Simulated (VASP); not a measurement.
## From one sheet to two: 1T-TiSe2 monolayer

What are the lattice, gap and band positions of 1T-TiSe2 monolayer, and what does a second sheet change?

Method: PBE with D3(BJ), no spin polarisation; plane waves and PAW (Ti, Se), in the first sound run; inputs show where later runs differ, in VASP 6.6.1.

Report form: the programs' logs are mostly left out.

### 1. The starting structure

The cell holds 3 atoms: 1 Ti and 2 Se. Cell: a = 3.540 Å, b = 3.540 Å, c = 22.000 Å, α = 90.0°, β = 90.0°, γ = 120.0°. Vacuum lies along c.

Structure file:

```xyz
3
Lattice="3.5400 0.0000 0.0000 -1.7700 3.0657 0.0000 0.0000 0.0000 22.0000" Properties=species:S:1:pos:R:3
Ti    0.0000    0.0000   11.0000
Se    0.0000    2.0438    9.5000
Se    1.7700    1.0219   12.5000
```

### 2. Relaxing the monolayer

The sheet's cell relaxes in its plane with the atoms, while the vacuum is kept.

File INCAR:

```
SYSTEM = TiSe2
PREC = Normal
ENCUT = 350
EDIFF = 1E-06
NELM = 120
ISMEAR = 0
SIGMA = 0.03
LREAL = .FALSE.
ALGO = Normal
GGA = PE
IVDW = 12
NBANDS = 14
LASPH = .TRUE.
LORBIT = 11
LWAVE = .FALSE.
LCHARG = .FALSE.
KPAR = 4
IBRION = 2
NSW = 50
ISIF = 3
EDIFFG = -0.015
POTIM = 0.4
IDIPOL = 3
LDIPOL = .TRUE.
DIPOL = 0.5 0.5 0.5
LATTICE_CONSTRAINTS = .TRUE. .TRUE. .FALSE.
```

File POSCAR:

```
TiSe2
1.0
    3.5400000000      0.0000000000      0.0000000000
   -1.7700000000      3.0657299294      0.0000000000
    0.0000000000      0.0000000000     22.0000000000
Ti Se
1 2
Direct
    0.0000000000      0.0000000000      0.5000000000
    0.3333333333      0.6666666667      0.4318181818
    0.6666666667      0.3333333333      0.5681818182
```

File KPOINTS:

```
Automatic mesh
0
Gamma
12 12 1
0 0 0
```

Potentials, in the order of the species: Ti and Se (PBE family, release 64).

The run is started by

```bash
> mpirun -np 4 vasp_std
```

Wall time 36 s (4 MPI ranks of Intel Xeon Platinum 8488C (Sapphire Rapids), shared host); peak memory 0.75 GiB; 2.3 min of CPU time.

This run has no spin polarisation, although Ti can carry a moment. The data set Ti keeps the semicore shell frozen, which is cheaper and a little less accurate. The run keeps the 12 symmetry operations of its start, so it cannot find a distortion of lower symmetry.

The steps of the relaxation:

| step | energy less that of the first step (eV) | largest force (eV/Å) | pressure (GPa) | volume (Å³) |
| --- | --- | --- | --- | --- |
| 1 | 0.0000 | 0.3855 | 0.12 | 238.76 |
| 2 | -0.0122 | 0.2847 | 0.08 | 236.84 |
| 3 | -0.0322 | 0.0710 | -0.06 | 231.27 |
| 4 | 0.0105 | 0.5321 | -0.26 | 220.32 |
| 5 | -0.0346 | 0.0332 | -0.10 | 229.31 |
| 6 | -0.0346 | 0.0437 | -0.10 | 229.12 |
| 7 | -0.0344 | 0.0349 | 0.11 | 227.34 |
| 8 | -0.0349 | 0.0091 | 0.00 | 228.32 |

| cell as run | before | after | change |
| --- | --- | --- | --- |
| a (Å) | 3.540 | 3.462 | -2.2 % |
| b (Å) | 3.540 | 3.462 | -2.2 % |

The atoms that moved most (Å, along periodic axes as changes of fractional coordinates times the final cell, across vacuum about the mean position):

| atom | dx | dy | dz | length |
| --- | --- | --- | --- | --- |
| Se3 | 0.000 | 0.000 | 0.075 | 0.075 |
| Se2 | 0.000 | 0.000 | -0.075 | 0.075 |

The relaxed structure:

```xyz
3
Lattice="3.4617 0.0000 0.0000 -1.7309 2.9979 0.0000 0.0000 0.0000 22.0000" Properties=species:S:1:pos:R:3
Ti    0.0000    0.0000   11.0000
Se    0.0000    1.9986    9.4253
Se    1.7309    0.9993   12.5747
```

Numbers from this step:

```yaml
electronic_cycles: 87
electrons: 16
free_energy_toten: -18.97 eV
energy_at_zero_smearing: -18.97 eV
fermi_energy: -2.864 eV
metallic: yes
dipole_moment: 0, 0, 0 e·Å
```

The run ended after 8 ionic steps, 0.035 eV below its first step, once forces and stress met EDIFFG = -0.015.

### 3. A second relaxation

The plane waves were chosen for the start cell, so the relaxation is repeated from its end.

INCAR: that of step 2 with these lines changed.

```diff
@@ -18,3 +18,3 @@
 IBRION = 2
-NSW = 50
+NSW = 30
 ISIF = 3
```

File POSCAR:

```
TiSe2
1.0
    3.4617157883      0.0000000000      0.0000000000
   -1.7308578941      2.9979338133      0.0000000000
    0.0000000000      0.0000000000     22.0000000000
Ti Se
1 2
Direct
    0.0000000000      0.0000000000      0.5000000000
    0.3333333333      0.6666666667      0.4284213843
    0.6666666667      0.3333333333      0.5715786157
```

KPOINTS is that of step 2.

The run is started by

```bash
> mpirun -np 4 vasp_std
```

Elapsed: 12 s, on 4 MPI ranks; peak memory 0.75 GiB; 35 s of CPU time.

Little changed from the start: no atom moved by 0.005 Å and no cell edge by 0.1 %.

This step gave:

* electronic cycles: 23

The start already met the threshold, so nothing moved.

### 4. Potential and states of the slab

A static run writes the electrostatic potential without exchange and correlation (LVHAR), which is flat in the vacuum and gives the level to count from. The dipole correction cancels the field that unlike faces would set up across the vacuum.

File INCAR:

```
SYSTEM = TiSe2
PREC = Normal
ENCUT = 350
EDIFF = 1E-06
NELM = 120
ISMEAR = 0
SIGMA = 0.03
LREAL = .FALSE.
ALGO = Fast
GGA = PE
IVDW = 12
NBANDS = 14
LASPH = .TRUE.
LORBIT = 11
LWAVE = .FALSE.
LCHARG = .TRUE.
IDIPOL = 3
LDIPOL = .TRUE.
DIPOL = 0.5 0.5 0.5
LVHAR = .TRUE.
LVACPOTAV = .TRUE.
NEDOS = 1500
LELF = .TRUE.
```

POSCAR is that of step 3.

KPOINTS is that of step 3.

File KPOINTS_OPT:

```
Line mode
14
Line-mode
Reciprocal
  0.00000000   0.00000000   0.00000000 GAMMA
  0.50000000   0.00000000   0.00000000 M

  0.50000000   0.00000000   0.00000000 M
  0.33333333   0.33333333   0.00000000 K

  0.33333333   0.33333333   0.00000000 K
  0.00000000   0.00000000   0.00000000 GAMMA
```

The run is started by

```bash
> mpirun -np 4 vasp_std
```

Wall time 14 s (4 MPI ranks); peak memory 0.57 GiB; 44 s of CPU time.

Numbers from this step:

| Quantity | Value |
| --- | --- |
| electronic cycles | 22 |
| vacuum levels | 2.439, 2.439 eV |
| work functions of the upper and lower face | 5.303, 5.303 eV |

The electronic bands at the labelled points (eV, zero at the Fermi level; # counts the bands kept):

| point | #3 | #4 | #5 | #6 | #7 | #8 | #9 | #10 |
| --- | --- | --- | --- | --- | --- | --- | --- | --- |
| Γ | -1.98 | -1.53 | 0.56 | 0.56 | 0.75 | 0.75 | 0.78 | 3.62 |
| 0.54 of the way | -2.94 | -1.96 | -1.19 | -0.74 | 0.25 | 1.59 | 1.64 | 2.74 |
| M | -2.72 | -2.20 | -1.89 | -0.86 | -0.07 | 1.51 | 1.93 | 3.48 |
| 0.54 of the way | -2.78 | -2.56 | -2.25 | -2.00 | 0.82 | 1.58 | 1.75 | 2.81 |
| K | -3.97 | -2.74 | -2.28 | -2.28 | 1.35 | 1.52 | 1.52 | 3.02 |
| 0.54 of the way | -2.80 | -1.90 | -1.60 | -0.94 | 0.71 | 1.29 | 1.75 | 2.73 |
| Γ | -1.98 | -1.53 | 0.56 | 0.56 | 0.75 | 0.75 | 0.78 | 3.62 |

Of the projections kept (Ti, Se), the largest for each band there; the rest of the weight can lie on other orbitals:

| point | #3 | #4 | #5 | #6 | #7 | #8 | #9 | #10 |
| --- | --- | --- | --- | --- | --- | --- | --- | --- |
| Γ | Ti 0.63 | Se 0.90 | Ti 0.97 | Ti 0.97 | Se 0.93 | Se 0.93 | Ti 0.90 | Ti 0.53 |
| M | Se 0.52 | Ti 0.55 | Se 0.79 | Se 0.82 | Ti 0.87 | Ti 1.00 | Ti 0.96 | Ti 0.66 |
| K | Se 0.61 | Se 0.75 | Se 0.60 | Se 0.60 | Ti 0.96 | Ti 0.89 | Ti 0.89 | Ti 0.81 |
| Γ | Ti 0.63 | Se 0.90 | Ti 0.97 | Ti 0.97 | Se 0.93 | Se 0.93 | Ti 0.90 | Ti 0.53 |

Zero at the Fermi level. The planar average of the electrostatic potential by height:

| height (Å) | planar average of the electrostatic potential (eV) |
| --- | --- |
| 0.0 | 5.30 |
| 0.5 | 5.30 |
| 1.0 | 5.30 |
| 1.5 | 5.30 |
| 2.0 | 5.30 |
| 2.5 | 5.30 |
| 3.0 | 5.30 |
| 3.5 | 5.30 |
| 4.0 | 5.30 |
| 4.5 | 5.30 |
| 5.0 | 5.30 |
| 5.5 | 5.30 |
| 6.0 | 5.30 |
| 6.5 | 5.30 |
| 7.0 | 5.27 |
| 7.5 | 5.15 |
| 8.0 | 4.63 |
| 8.5 | 2.31 |
| 9.0 | -6.08 |
| 9.5 | -8.74 |
| 10.0 | -6.48 |
| 10.5 | -2.92 |
| 11.0 | -3.59 |
| 11.5 | -2.92 |
| 12.0 | -6.48 |
| 12.5 | -8.74 |
| 13.0 | -6.08 |
| 13.5 | 2.31 |
| 14.0 | 4.63 |
| 14.5 | 5.15 |
| 15.0 | 5.27 |
| 15.5 | 5.30 |
| 16.0 | 5.30 |
| 16.5 | 5.30 |
| 17.0 | 5.30 |
| 17.5 | 5.30 |
| 18.0 | 5.30 |
| 18.5 | 5.30 |
| 19.0 | 5.30 |
| 19.5 | 5.30 |
| 20.0 | 5.30 |
| 20.5 | 5.30 |
| 21.0 | 5.30 |
| 21.5 | 5.30 |

Density of states in the PAW spheres, an atom over height of the layer and energy from the Fermi level.

Values in states/eV, 22 rows by 3 columns, each cell a mean:
```
0.11 1.35 0.11
0.07 0.52 0.07
0.11 0.25 0.11
0.34 0.32 0.34
0.66 0.57 0.66
0.48 0.44 0.48
0.98 1.51 0.98
0.83 1.39 0.83
0.68 1.01 0.68
0.36 0.51 0.36
0.27 0.37 0.27
0.78 0.92 0.78
0.42 0.50 0.42
0.22 0.29 0.22
0.11 0.15 0.11
0.00 0.00 0.00
0.00 0.00 0.00
0.00 0.00 0.00
0.00 0.00 0.00
0.00 0.00 0.00
0.00 0.00 0.00
0.00 0.00 0.00
```
Columns: height of the layer (Å) from 9.4 to 12.6; rows upwards: energy from the Fermi level (eV) from -7.9 to 0.5.

Valence density in the ca plane at fractional y = 0.000, with atoms of Ti within 0.2 Å of it. It is the smooth field of the valence electrons, not physical close to the nuclei.

Values in units of 1e-1 e/Å³, 5 rows by 16 columns, each cell a mean:
```
0.0 0.0 0.0 0.0 0.0 0.1 0.5 1.5 5.0 3.9 1.3 0.4 0.0 0.0 0.0 0.0
0.0 0.0 0.0 0.0 0.0 0.1 1.3 3.2 2.0 2.3 3.1 0.9 0.1 0.0 0.0 0.0
0.0 0.0 0.0 0.0 0.0 0.2 1.9 4.2 2.0 2.4 4.2 1.3 0.1 0.0 0.0 0.0
0.0 0.0 0.0 0.0 0.0 0.1 1.0 2.6 2.4 2.5 2.5 0.7 0.1 0.0 0.0 0.0
0.0 0.0 0.0 0.0 0.0 0.1 0.4 1.2 6.1 4.5 1.1 0.3 0.0 0.0 0.0 0.0
```
Columns run along c (16.0 Å, from fractional 0.10 to 0.83 of the cell), rows up along a (3.5 Å). Atoms in or near the plane, at fractional coordinates: Ti at (0.50, 0.00).

ELF in the ca plane at fractional y = 0.000, with atoms of Ti within 0.2 Å of it. It is the smooth field of the valence electrons, not physical close to the nuclei.

Ten even steps from '0' (0.00) to '9' (0.80), each cell a mean:
```
00000000000000000001210000012210000000000000
00000000000000000134553100245542100000000000
00000000000000012468886311578876310000000000
00000000000000024799998523799998631000000000
00000000000000025899998634799999741000000000
00000000000000013689997412689987521000000000
00000000000000001246765201367754200000000000
00000000000000000012331000123321000000000000
00000000000000000001100000001100000000000000
```
Columns run along c (16.0 Å, from fractional 0.10 to 0.83 of the cell), rows up along a (3.5 Å). Atoms in or near the plane, at fractional coordinates: Ti at (0.50, 0.00).

The map of layer states is cut here 0.5 eV above the Fermi level, so it leaves out the states above that.

The vacuum level lies 5.30 eV above the Fermi level at the upper face; both faces agree, as the slab has next to no dipole.

The program found no field-free point at its default tolerance, but its printed level agrees with the flat part of the planar average.

On this mesh the fine structure of the density of states is sampling noise, and high empty states may be cut by the number of bands.

### 5. The slab in a field, field -0.1

A field across the slab, with the atoms held, gives the electronic response: the dipole changes linearly with the field, and the energy has a linear term from the slab's own dipole and a quadratic one from its polarisability.

INCAR: that of step 4 with these lines changed.

```diff
@@ -15,3 +15,4 @@
 LWAVE = .FALSE.
-LCHARG = .TRUE.
+LCHARG = .FALSE.
+KPAR = 4
 IDIPOL = 3
@@ -19,5 +20,2 @@
 DIPOL = 0.5 0.5 0.5
-LVHAR = .TRUE.
-LVACPOTAV = .TRUE.
-NEDOS = 1500
-LELF = .TRUE.
+EFIELD = -0.1
```

POSCAR is that of step 4.

KPOINTS is that of step 4.

The run is started by

```bash
> mpirun -np 4 vasp_std
```

The job ended after 10 s (4 MPI ranks; peak memory 0.74 GiB).

Numbers from this step:

* electronic cycles: 21
* Fermi energy: -2.865 eV
* dipole moment: 0, 0, -0.03090 e·Å

VASP counts the dipole in electrons times Å, so a positive number points the physical dipole along −c. A positive EFIELD is likewise a physical field along −c.

Energy at zero smearing: -18.97275 eV.

### 6. The slab in a field, field 0.1

INCAR: that of step 5 with these lines changed.

```diff
@@ -20,2 +20,2 @@
 DIPOL = 0.5 0.5 0.5
-EFIELD = -0.1
+EFIELD = 0.1
```

POSCAR is that of step 5.

KPOINTS is that of step 5.

The run is started by

```bash
> mpirun -np 4 vasp_std
```

Run time: 10 s. Hardware: 4 MPI ranks; peak memory 0.72 GiB.

Numbers from this step:

| Item | Value |
| --- | --- |
| dipole moment | 0, 0, 0.03090 e·Å |

Energy at zero smearing: -18.97275 eV.

### 7. With spin-orbit coupling

This step: PBE with D3(BJ), spin-orbit coupling, no spin polarisation; plane waves and PAW (Ti, Se) (VASP 6.6.1).

For heavy elements spin-orbit coupling shifts the highest filled levels.

INCAR: that of step 6 with these lines changed.

```diff
@@ -11,5 +11,9 @@
 IVDW = 12
-NBANDS = 14
+LNONCOLLINEAR = .TRUE.
+MAGMOM = 0 0 0 0 0 0 0 0 0
+NBANDS = 28
+GGA_COMPAT = .FALSE.
 LASPH = .TRUE.
-LORBIT = 11
+LSORBIT = .TRUE.
+LMAXMIX = 4
 LWAVE = .FALSE.
@@ -20,2 +24 @@
 DIPOL = 0.5 0.5 0.5
-EFIELD = 0.1
```

POSCAR is that of step 6.

KPOINTS is that of step 6.

KPOINTS_OPT is that of step 4.

The run is started by

```bash
> mpirun -np 4 vasp_ncl
```

Run time: 56 s. Hardware: 4 MPI ranks; peak memory 1.7 GiB.

Numbers from this step:

```yaml
electronic_cycles: 24
free_energy_toten: -19.02 eV
energy_at_zero_smearing: -19.02 eV
fermi_energy: -2.859 eV
dipole_moment: 0, 0, 0 e·Å
```

### 8. Cost and result by level

Times are for 4 MPI ranks of Intel Xeon Platinum 8488C (Sapphire Rapids), shared host. The runs compared:

| no. | run | electronic cycles | bands | pressure (GPa) | time | memory (GiB) |
| --- | --- | --- | --- | --- | --- | --- |
| 1 | work function of the clean slab | 22 | 16 | -0.006217 | 14 s | 0.57 |
| 2 | field series | 21 | 14 | -0.006102 | 10 s | 0.74 |
| 3 | field series | 21 | 14 | -0.006038 | 10 s | 0.72 |
| 4 | with spin orbit coupling | 24 | 28 | 0.001728 | 56 s | 1.7 |

### 9. A rigid stacking

This step: PBE with D3(BJ), no spin polarisation; plane waves and PAW (Ti, Se) (VASP 6.6.1).

System of this step: bilayer of 1T-TiSe2 monolayer. The cell holds 6 atoms: 2 Ti and 4 Se. Cell: a = 3.462 Å, b = 3.462 Å, c = 26.399 Å, α = 90.0°, β = 90.0°, γ = 120.0°. upper sheet same orientation, shifted by (0.00, 0.00). Vacuum lies along c.

Two rigid sheets are set at a typed distance in several high-symmetry stackings, to find where to start. The upper sheet is shifted or turned in the plane and never flipped over.

File INCAR:

```
SYSTEM = TiSe2
PREC = Normal
ENCUT = 350
EDIFF = 1E-05
NELM = 120
ISMEAR = 0
SIGMA = 0.03
LREAL = .FALSE.
ALGO = Fast
GGA = PE
IVDW = 12
NBANDS = 22
LASPH = .TRUE.
LORBIT = 11
LWAVE = .FALSE.
LCHARG = .FALSE.
KPAR = 4
IDIPOL = 3
LDIPOL = .TRUE.
DIPOL = 0.5 0.5 0.5
```

File POSCAR:

```
TiSe2
1.0
    3.4617157883      0.0000000000      0.0000000000
   -1.7308578941      2.9979338133      0.0000000000
    0.0000000000      0.0000000000     26.3989181816
Ti Se
2 4
Direct
    0.0000000000      0.0000000000      0.3816341800
    0.0000000000      0.0000000000      0.6183658200
    0.3333333300      0.6666666700      0.3219828900
    0.6666666700      0.3333333300      0.4412854700
    0.3333333300      0.6666666700      0.5587145300
    0.6666666700      0.3333333300      0.6780171100
```

KPOINTS is that of step 7.

The run is started by

```bash
> mpirun -np 4 vasp_std
```

Run time: 16 s. Hardware: 4 MPI ranks; peak memory 0.84 GiB; 55 s of CPU time.

This step gave:

```
electronic cycles       : 23
electrons               : 32
free energy (TOTEN)     : -38.28 eV
energy at zero smearing : -38.28 eV
Fermi energy            : -1.205 eV
```

Force by atom:

| atom | x (eV/Å) | y (eV/Å) | z (eV/Å) | size |
| --- | --- | --- | --- | --- |
| Ti1 | 0.000 | 0.000 | 0.122 | 0.122 |
| Ti2 | 0.000 | 0.000 | -0.122 | 0.122 |
| Se3 | 0.000 | 0.000 | -0.005 | 0.005 |
| Se4 | 0.000 | 0.000 | 0.007 | 0.007 |
| Se5 | 0.000 | 0.000 | -0.007 | 0.007 |
| Se6 | 0.000 | 0.000 | 0.005 | 0.005 |

Energy at zero smearing: -38.27542 eV.

### 10. A rigid stacking

INCAR is that of step 9.

File POSCAR:

```
TiSe2
1.0
    3.4617157883      0.0000000000      0.0000000000
   -1.7308578941      2.9979338133      0.0000000000
    0.0000000000      0.0000000000     26.3989181816
Ti Se
2 4
Direct
    0.0000000000      0.0000000000      0.3816341800
    0.3333333300      0.6666666700      0.6183658200
    0.3333333300      0.6666666700      0.3219828900
    0.6666666700      0.3333333300      0.4412854700
    0.6666666700      0.3333333300      0.5587145300
    0.0000000000      1.0000000000      0.6780171100
```

KPOINTS is that of step 9.

The run is started by

```bash
> mpirun -np 4 vasp_std
```

The job ended after 17 s (4 MPI ranks; peak memory 0.82 GiB).

Energy at zero smearing: -38.13755 eV.

### 11. A rigid stacking

INCAR is that of step 10.

File POSCAR:

```
TiSe2
1.0
    3.4617157883      0.0000000000      0.0000000000
   -1.7308578941      2.9979338133      0.0000000000
    0.0000000000      0.0000000000     26.3989181816
Ti Se
2 4
Direct
    0.0000000000      0.0000000000      0.3816341800
    0.6666666700      0.3333333300      0.6183658200
    0.3333333300      0.6666666700      0.3219828900
    0.6666666700      0.3333333300      0.4412854700
    1.0000000000      0.0000000000      0.5587145300
    0.3333333300      0.6666666700      0.6780171100
```

KPOINTS is that of step 10.

The run is started by

```bash
> mpirun -np 4 vasp_std
```

Run time: 15 s. Hardware: 4 MPI ranks; peak memory 0.82 GiB.

Energy at zero smearing: -38.24402 eV.

### 12. A rigid stacking

INCAR is that of step 11.

File POSCAR:

```
TiSe2
1.0
    3.4617157883      0.0000000000      0.0000000000
   -1.7308578941      2.9979338133      0.0000000000
    0.0000000000      0.0000000000     26.3989181816
Ti Se
2 4
Direct
    0.0000000000      0.0000000000      0.3816341800
    0.0000000000      0.0000000000      0.6183658200
    0.3333333300      0.6666666700      0.3219828900
    0.6666666700      0.3333333300      0.4412854700
    0.6666666700      0.3333333300      0.5587145300
    0.3333333300      0.6666666700      0.6780171100
```

KPOINTS is that of step 11.

The run is started by

```bash
> mpirun -np 4 vasp_std
```

The job ended after 16 s (4 MPI ranks; peak memory 0.84 GiB; 52 s of CPU time).

Energy at zero smearing: -38.14287 eV.

### 13. A rigid stacking

INCAR is that of step 12.

File POSCAR:

```
TiSe2
1.0
    3.4617157883      0.0000000000      0.0000000000
   -1.7308578941      2.9979338133      0.0000000000
    0.0000000000      0.0000000000     26.3989181816
Ti Se
2 4
Direct
    0.0000000000      0.0000000000      0.3816341800
    0.3333333300      0.6666666700      0.6183658200
    0.3333333300      0.6666666700      0.3219828900
    0.6666666700      0.3333333300      0.4412854700
    0.0000000000      1.0000000000      0.5587145300
    0.6666666700      0.3333333300      0.6780171100
```

KPOINTS is that of step 12.

The run is started by

```bash
> mpirun -np 4 vasp_std
```

Run time: 18 s. Hardware: 4 MPI ranks; peak memory 0.81 GiB.

Energy at zero smearing: -38.25900 eV.

### 14. Relaxing the bilayer

The lowest stacking relaxes at the monolayer's lattice.

INCAR: that of step 13 with these lines changed.

```diff
@@ -3,3 +3,3 @@
 ENCUT = 350
-EDIFF = 1E-05
+EDIFF = 1E-06
 NELM = 120
@@ -17,2 +17,8 @@
 KPAR = 4
+IBRION = 2
+NSW = 50
+ISIF = 2
+EDIFFG = -0.015
+POTIM = 0.4
+MAXMIX = 40
 IDIPOL = 3
```

File POSCAR:

```
TiSe2
1.0
    3.4617157883      0.0000000000      0.0000000000
   -1.7308578941      2.9979338133      0.0000000000
    0.0000000000      0.0000000000     26.3989181816
Ti Se
2 4
Direct
    0.0000000000      0.0000000000      0.3816341800
    0.0000000000      0.0000000000      0.6183658200
    0.3333333300      0.6666666700      0.3219828900
    0.6666666700      0.3333333300      0.4412854700
    0.3333333300      0.6666666700      0.5587145300
    0.6666666700      0.3333333300      0.6780171100
```

KPOINTS is that of step 13.

The run is started by

```bash
> mpirun -np 4 vasp_std
```

Wall time 1.7 min (4 MPI ranks); peak memory 0.9 GiB; 6.6 min of CPU time.

Relaxation path:

| step | energy less that of the first step (eV) | largest force (eV/Å) |
| --- | --- | --- |
| 1 | 0.0000 | 0.1224 |
| 2 | -0.0009 | 0.0595 |
| 3 | -0.0011 | 0.0648 |
| 4 | -0.0019 | 0.0650 |
| 5 | -0.0041 | 0.0708 |
| 6 | -0.0081 | 0.0836 |
| 7 | -0.0144 | 0.1057 |
| 8 | -0.0188 | 0.1670 |
| 9 | -0.0197 | 0.1557 |
| 10 | -0.0217 | 0.1251 |
| 11 | -0.0232 | 0.0661 |
| 12 | -0.0232 | 0.0676 |
| 13 | -0.0235 | 0.0556 |
| 14 | -0.0241 | 0.0183 |
| 15 | -0.0239 | 0.0541 |
| 16 | -0.0243 | 0.0087 |

The atoms that moved most (Å):

| atom | dx | dy | dz | length |
| --- | --- | --- | --- | --- |
| Ti1 | 0.000 | 0.000 | 0.170 | 0.170 |
| Ti2 | 0.000 | 0.000 | -0.170 | 0.170 |
| Se3 | 0.000 | 0.000 | 0.167 | 0.167 |
| Se6 | 0.000 | 0.000 | -0.167 | 0.167 |
| Se5 | 0.000 | 0.000 | -0.152 | 0.152 |
| Se4 | 0.000 | 0.000 | 0.152 | 0.152 |

The relaxed structure:

```cif
data_structure
_symmetry_space_group_name_H-M 'P 1'
_symmetry_Int_Tables_number 1
_cell_length_a 3.4617
_cell_length_b 3.4617
_cell_length_c 26.3989
_cell_angle_alpha 90.000
_cell_angle_beta 90.000
_cell_angle_gamma 120.000
_cell_volume 273.97
loop_
_atom_site_label
_atom_site_type_symbol
_atom_site_fract_x
_atom_site_fract_y
_atom_site_fract_z
_atom_site_occupancy
Ti1 Ti 0.00000 0.00000 0.38806 1
Ti2 Ti 0.00000 0.00000 0.61194 1
Se3 Se 0.33333 0.66667 0.32832 1
Se4 Se 0.66667 0.33333 0.44703 1
Se5 Se 0.33333 0.66667 0.55297 1
Se6 Se 0.66667 0.33333 0.67168 1
```

Numbers from this step:

| Property | Result |
| --- | --- |
| electronic cycles | 149 |
| free energy (TOTEN) | -38.30 eV |
| energy at zero smearing | -38.30 eV |
| Fermi energy | -1.223 eV |
| dipole moment | 0, 0, 0 e·Å |

The run ended after 16 ionic steps, 0.024 eV below its first step, once the forces on the free atoms met EDIFFG = -0.015.

[end of part 1 of 2]

[Lines on the potential files, build, host, timing and source positions are cut from VASP's logs without a mark.]

[Logs are printed without paths, hosts, clocks, repeated set-up lines and the standing remarks that a program may print on its own settings, such as how far it seeks lower states.]

[Hosts, paths, dates, database ids (printed as entryN), source tags and the programs' standing remarks are cut or masked in the printed files.]

[Runs that stopped without an error message from VASP are left out.]

[In band tables of VASP the shares of atoms and orbitals are scaled to a sum of 1 inside the atoms' spheres.]
